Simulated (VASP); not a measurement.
An input for the unnamed code (written as the equivalent of a VASP run, and not itself run):

Unnamed-code input:
```yaml
crystal:
  lattice:
    - [0.0000000, 2.3608178, 2.3608178]
    - [2.3608178, 0.0000000, 2.3608178]
    - [2.3608178, 2.3608178, 0.0000000]
  atoms:
    - { symbol: Ag, position: [0.0000000, 0.0000000, 0.0000000] }
    - { symbol: F, position: [0.5000000, 0.5000000, 0.5000000] }
kpoints:
  mp_grid: { grid: [13, 13, 13] }
hamiltonian:
  xc: pbesol
  pseudopotentials: { kind: paw }
scf:
  occupations: { method: methfessel_paxton, width: 0.1 }
  max_iter: 100
relax:
  max_steps: 40
  f_tol: 0.02
  cell: { p_target: 20 }
output: { forces: true, stress: true, eigenvalues: true }
```

Question: Translate this input to VASP (INCAR, KPOINTS, POSCAR, choice of POTCAR).

Answer: This is not unique; one that fits is 
INCAR:
```
SYSTEM = AgF
PREC = Accurate
ENCUT = 620
EDIFF = 1E-6
NELM = 100
ALGO = Normal
LREAL = .FALSE.
LASPH = .TRUE.
ISMEAR = 1
SIGMA = 0.1
GGA = PS
LMAXMIX = 4
LWAVE = .FALSE.
LCHARG = .FALSE.
IBRION = 2
ISIF = 3
NSW = 40
EDIFFG = -0.02
PSTRESS = 200
```

### KPOINTS
```
Regular mesh
0
G
13 13 13
0 0 0
```

POSCAR:
```
AgF
1.0
  0.0000000000   2.3608177944   2.3608177944
  2.3608177944   0.0000000000   2.3608177944
  2.3608177944   2.3608177944   0.0000000000
Ag F
1 1
Cart
  0.0000000000   0.0000000000   0.0000000000
  2.3608177944   2.3608177944   2.3608177944
```

POTCAR, in this order: Ag F (PBE.64 set). Program: vasp_std.

Limits of the translation: each code has its own PAW files, so the cut-off isn't converted (ENCUT is set for VASP's; basis.ecutwfc is left out, and the unnamed code then takes the one that its files recommend); the unnamed code stops its SCF on the density residual and VASP on the energy change (EDIFF).

The structure was generated: AgF was put into the rock salt type (Fm-3m), which need not be its known phase. This run relaxes it under an external pressure of 20 GPa. Symmetry was kept, so distortions that lower it aren't found.
